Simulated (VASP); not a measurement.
Calculation: PBE GGA, VASP's PBE PAW potentials (set 64) (plane waves; VASP).

VASP ran on this input.

KPOINTS:
```
Automatic mesh
0
G
  10 10 10
0 0 0
```

**INCAR**
```
SYSTEM = Eu
PREC = Accurate; ENCUT = 400; LREAL = F
LASPH = T; NBANDS = 16
EDIFF = 1E-6; NELM = 100; ALGO = Normal
LMAXMIX = 6
ISMEAR = 1; SIGMA = 0.1
GGA = PE
ISIF = 2
LWAVE = F; LCHARG = F
```

POSCAR:
```
Eu
1
   -2.2281970000     2.2983210000     2.2412610000
    2.2281970000    -2.2983210000     2.2412610000
    2.2281970000     2.2983210000    -2.2412610000
Eu
1
Direct
  0.0000000000   0.0000000000   0.0000000000
```

POTCAR, in this order: Eu_2 (PBE.64 set). Program: vasp_std.

Problem. What will the output report for the number of irreducible k-points (NKPTS), largest plane-wave count, number of space-group operations, FFT grid (NGX, NGY, NGZ)?

Solution. 
```json
{
  "number of irreducible k-points (NKPTS)": "171",
  "largest_plane_wave_count": "852",
  "number_of_space_group_operations": "8",
  "FFT grid (NGX, NGY, NGZ)": "28 × 28 × 28"
}
```

The compound is Eu in the bcc structure. The cell was not relaxed at this level, and it is strained from cubic to body-centred orthorhombic. The run is one of a series of settings (NBANDS = 16 against the base run), some of them coarse on purpose. The 4f electrons are frozen in the core of the lanthanide potential, so the 4f levels and their magnetism are missing.
